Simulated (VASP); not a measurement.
Input:

```xyz
2
Lattice="0.0000 3.2706 3.2706 3.2706 0.0000 3.2706 3.2706 3.2706 0.0000" Properties=species:S:1:pos:R:3 pbc="T T T"
Sn     6.5413     6.5413     6.5413
Sn     1.6353     1.6353     1.6353
```

Method: revTPSS meta-GGA, VASP's PBE PAW potentials (set 64) (plane waves; VASP 6.6.1). Settings: 520 eV cut-off, 11×11×11 Γ-centred mesh, tetrahedra with Blöchl corrections, potentials Sn_d.

Question: The job: Sn (diamond), 2 atoms, revTPSS, static run, 520 eV, 11×11×11 Γ-centred mesh. Roughly how much core time does it take on a busy server core?

Answer: About 10 core-minutes (one run on a shared machine, a rough figure). It had 56 irreducible k-points, 18 bands, up to 1901 plane waves and 21 electronic steps.

The compound is Sn in the diamond structure, grey tin, stable below 13 °C. It was relaxed first.
